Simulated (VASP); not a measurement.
Level of theory: LDA (Ceperley-Alder, Perdew-Zunger), VASP's LDA PAW potentials (set 64) (plane waves; VASP).

A VASP calculation is set up with these files.

INCAR:
```
SYSTEM = ZnGeP2
PREC = Accurate
ENCUT = 400
EDIFF = 1E-6
NELM = 100
ALGO = Normal
LREAL = .FALSE.
LASPH = .TRUE.
ISMEAR = 0
SIGMA = 0.05
LMAXMIX = 4
LWAVE = .FALSE.
LCHARG = .FALSE.
IBRION = 2
ISIF = 3
NSW = 60
EDIFFG = -0.02
```

File KPOINTS:
```
Regular mesh
0
gamma
  5 5 5
0 0 0
```

File POSCAR:
```
ZnGeP2
1
   -2.6885440918     2.6885440918     5.2891700813
    2.6885440918    -2.6885440918     5.2891700813
    2.6885440918     2.6885440918    -5.2891700813
Zn Ge P
2 2 4
Direct
  1.0000000000   0.0000000000   0.0000000000
  0.7500000000   0.2500000000   0.5000000000
  0.5000000000   0.5000000000   0.0000000000
  0.2500000000   0.7500000000   0.5000000000
  0.8750000000   0.8741245884   0.4991245884
  0.1258754116   0.6250000000   0.0008754116
  0.3750000000   0.3758754116   0.5008754116
  0.6241245884   0.1250000000   0.9991245884
```

POTCAR, in this order: Zn Ge_d P (LDA.64 set). Program: vasp_std.

Output of the run:

**OSZICAR**
```
       N       E                     dE             d eps       ncg     rms          rms(c)
DAV:   1     0.615358171796E+03    0.61536E+03   -0.29143E+04  1829   0.271E+03
DAV:   2     0.695062715586E+02   -0.54585E+03   -0.53058E+03  1556   0.720E+02
DAV:   3    -0.349740141347E+02   -0.10448E+03   -0.10234E+03  1716   0.193E+02
DAV:   4    -0.412478763049E+02   -0.62739E+01   -0.62522E+01  1880   0.539E+01
DAV:   5    -0.413917299717E+02   -0.14385E+00   -0.14371E+00  1872   0.868E+00    0.118E+01
DAV:   6    -0.400792832178E+02    0.13124E+01   -0.36551E+00  2053   0.384E+01    0.795E+00
DAV:   7    -0.399885998581E+02    0.90683E-01   -0.27087E+00  1840   0.928E+00    0.343E+00
DAV:   8    -0.399608124219E+02    0.27787E-01   -0.10277E-01  1888   0.215E+00    0.142E+00
DAV:   9    -0.399535985280E+02    0.72139E-02   -0.31484E-02  2008   0.119E+00    0.187E-01
DAV:  10    -0.399535464528E+02    0.52075E-04   -0.27742E-03  1845   0.572E-01    0.107E-01
DAV:  11    -0.399535712172E+02   -0.24764E-04   -0.38988E-04  1944   0.185E-01    0.611E-02
DAV:  12    -0.399535762045E+02   -0.49872E-05   -0.67703E-05  1858   0.130E-01    0.128E-02
DAV:  13    -0.399535765433E+02   -0.33884E-06   -0.11064E-05  1776   0.348E-02    0.531E-03
DAV:  14    -0.399535764347E+02    0.10861E-06   -0.15162E-06   997   0.941E-03
   1 F= -.39953576E+02 E0= -.39953576E+02  d E =-.399536E+02
       N       E                     dE             d eps       ncg     rms          rms(c)
DAV:   1    -0.399690443402E+02   -0.15468E-01   -0.22353E-01  1941   0.672E+00    0.837E-01
DAV:   2    -0.399572089180E+02    0.11835E-01   -0.46876E-02  1832   0.382E+00    0.363E-01
DAV:   3    -0.399548137452E+02    0.23952E-02   -0.32183E-03  1941   0.691E-01    0.168E-01
DAV:   4    -0.399541009026E+02    0.71284E-03   -0.95584E-04  2066   0.222E-01    0.470E-02
DAV:   5    -0.399540842933E+02    0.16609E-04   -0.11253E-04  1837   0.110E-01    0.303E-02
DAV:   6    -0.399540776602E+02    0.66330E-05   -0.35735E-05  1840   0.429E-02    0.820E-03
DAV:   7    -0.399540776412E+02    0.19030E-07   -0.21924E-06  1235   0.253E-02
   2 F= -.39954078E+02 E0= -.39954078E+02  d E =-.501206E-03
       N       E                     dE             d eps       ncg     rms          rms(c)
DAV:   1    -0.399551222778E+02   -0.10446E-02   -0.14569E-02  1938   0.170E+00    0.215E-01
DAV:   2    -0.399543435301E+02    0.77875E-03   -0.31313E-03  1832   0.100E+00    0.934E-02
DAV:   3    -0.399541867233E+02    0.15681E-03   -0.22013E-04  1917   0.187E-01    0.433E-02
DAV:   4    -0.399541396041E+02    0.47119E-04   -0.67556E-05  2079   0.582E-02    0.122E-02
DAV:   5    -0.399541385878E+02    0.10163E-05   -0.80964E-06  1759   0.294E-02    0.824E-03
DAV:   6    -0.399541380726E+02    0.51520E-06   -0.23290E-06  1175   0.110E-02
   3 F= -.39954138E+02 E0= -.39954138E+02  d E =-.561638E-03
```

OUTCAR:
```
------------------------ aborting loop because EDIFF is reached ----------------------------------------
  FORCE on cell =-STRESS in cart. coord.  units (eV):
  Direction    XX          YY          ZZ          XY          YZ          ZX
  --------------------------------------------------------------------------------------
  Total       -0.1404126     -0.1404126      0.0836621      0.0000000      0.0000000      0.0000000
  in kB       -1.4660735     -1.4660735      0.8735312      0.0000000      0.0000000      0.0000000
  external PRESSURE =      -0.6862053 kB  Pullay stress =       0.0000000 kB
  volume of cell :      153.45
      direct lattice vectors                 reciprocal lattice vectors
    -2.690303547  2.690303547  5.300276224     0.000000000  0.185852634  0.094334706
     2.690303547 -2.690303547  5.300276224     0.185852634  0.000000000  0.094334706
     2.690303547  2.690303547 -5.300276224     0.185852634  0.185852634  0.000000000
  FREE ENERGIE OF THE ION-ELECTRON SYSTEM (eV)
  ---------------------------------------------------
  free  energy   TOTEN  =       -39.9541380726 eV

  energy  without entropy=      -39.9541380726  energy(sigma->0) =      -39.95413807

 reached required accuracy - stopping structural energy minimisation
```
(Selected blocks of OUTCAR.)

CONTCAR:
```
ZnGeP2
   1.00000000000000
    -2.6903035465310232    2.6903035465310232    5.3002762235881464
     2.6903035465310232   -2.6903035465310232    5.3002762235881464
     2.6903035465310232    2.6903035465310232   -5.3002762235881464
  Zn              Ge              P
     2     2     4
Direct
     0.0000000000000000    0.0000000000000000    0.0000000000000000
     0.7500000000000000    0.2500000000000000    0.5000000000000000
     0.5000000000000000    0.5000000000000000    0.0000000000000000
     0.2500000000000000    0.7500000000000000    0.5000000000000000
     0.8750000000000000    0.8741519604386679    0.4991519604386679
     0.1258480395613321    0.6250000000000000    0.0008480395613321
     0.3750000000000000    0.3758480395613321    0.5008480395613321
     0.6241519604386679    0.1250000000000000    0.9991519604386679
```

### OUTCAR
```
 val. band max:        4.6296523879   @ k =   0.0000   0.0000   0.0000

 cond. band min:       5.6665194818   @ k =  -0.4000   0.4000   0.4000


 Fermi energy:         4.8815632446

 k-point     1 :       0.0000    0.0000    0.0000
  band No.  band energies     occupation
      1     -20.4025      2.00000
      2     -20.4016      2.00000
      3     -20.4016      2.00000
      4     -20.3959      2.00000
      5     -20.3898      2.00000
      6     -20.3898      2.00000
      7     -20.3669      2.00000
      8     -20.3630      2.00000
      9     -20.3620      2.00000
     10     -20.3582      2.00000
     11      -8.9042      2.00000
     12      -5.7177      2.00000
     13      -5.7177      2.00000
     14      -5.7171      2.00000
     15      -4.9143      2.00000
     16      -2.6978      2.00000
     17      -2.6884      2.00000
     18      -2.6522      2.00000
     19      -2.6522      2.00000
     20      -2.5937      2.00000
     21      -2.4926      2.00000
     22      -2.4758      2.00000
     23      -2.3207      2.00000
     24      -2.3175      2.00000
     25      -2.2762      2.00000
     26      -2.2762      2.00000
     27      -0.7111      2.00000
     28       0.1571      2.00000
     29       0.1571      2.00000
     30       0.4687      2.00000
     31       0.7535      2.00000
     32       1.8384      2.00000
     33       1.8384      2.00000
     34       4.5452      2.00000
     35       4.5452      2.00000
     36       4.6297      2.00000
     37       5.7847      0.00000
     38       6.0512      0.00000
     39       6.1149      0.00000
     40       7.7006      0.00000
     41       7.7006      0.00000
     42       7.7673      0.00000
     43       9.2764      0.00000

 k-point     2 :       0.2000   -0.0000    0.0000
  band No.  band energies     occupation
      1     -20.4028      2.00000
      2     -20.4015      2.00000
      3     -20.4009      2.00000
      4     -20.3960      2.00000
      5     -20.3909      2.00000
...
```

The compound is ZnGeP2 in the chalcopyrite structure. This run relaxes it. Symmetry was kept, so distortions that lower it aren't found. The start is the result of an earlier pass.
